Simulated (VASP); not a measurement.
Level of theory: LDA (Ceperley-Alder, Perdew-Zunger), VASP's LDA PAW potentials (set 64) (plane waves; VASP).

A VASP calculation is set up with these files.

POSCAR:
```
CaF2
1
    0.0000000000     2.5036919943     2.5036919943
    2.5036919943     0.0000000000     2.5036919943
    2.5036919943     2.5036919943     0.0000000000
Ca F
1 2
Direct
  0.0000000000   0.0000000000   0.0000000000
  0.2500000000   0.2500000000   0.2500000000
  0.7500000000   0.7500000000   0.7500000000
```

**KPOINTS**
```
Automatic mesh
0
Gamma
8 8 8
0 0 0
```

### INCAR
```
SYSTEM = CaF2
PREC = Accurate; ENCUT = 620; LREAL = .FALSE.
LASPH = .TRUE.
EDIFF = 1E-6; NELM = 100; ALGO = Normal
ISMEAR = 0; SIGMA = 0.05
IBRION = 2; NSW = 40; ISIF = 3
EDIFFG = -0.02; PSTRESS = 450
LWAVE = .FALSE.; LCHARG = .FALSE.
```

POTCAR, in this order: Ca_sv F (LDA.64 set). Program: vasp_std.

Energy and stress use the plane-wave basis of the starting cell.

Estimate the energy per atom (σ→0), volume per atom, band gap (on the k-mesh).

| Item | Result |
|---|---|
| energy per atom (σ→0) | -6.019 eV/atom |
| band gap (on the k-mesh) | 8.64 eV |
| volume per atom | 9.86 Å³/atom |

File OSZICAR:
```
...
   3 F= -.97496293E+01 E0= -.97496293E+01  d E =-.894831E-01
       N       E                     dE             d eps       ncg     rms          rms(c)
DAV:   1    -0.180576514728E+02    0.95497E-02   -0.68789E-03  1120   0.909E-01    0.127E-01
DAV:   2    -0.180574039489E+02    0.24752E-03   -0.10498E-03  1000   0.286E-01    0.369E-02
DAV:   3    -0.180573745349E+02    0.29414E-04   -0.58763E-05  1312   0.100E-01    0.133E-02
DAV:   4    -0.180573722366E+02    0.22984E-05   -0.34845E-05  1448   0.467E-02    0.579E-03
DAV:   5    -0.180573722746E+02   -0.38069E-07   -0.36212E-07   560   0.676E-03
   4 F= -.97496759E+01 E0= -.97496759E+01  d E =-.895297E-01
```

The compound is CaF2 in the fluorite structure. This run relaxes it under an external pressure of 45 GPa, where fluorite is no longer the stable phase: real CaF2 changes to the cotunnite structure at a much lower pressure. Symmetry was kept, so distortions that lower it aren't found.
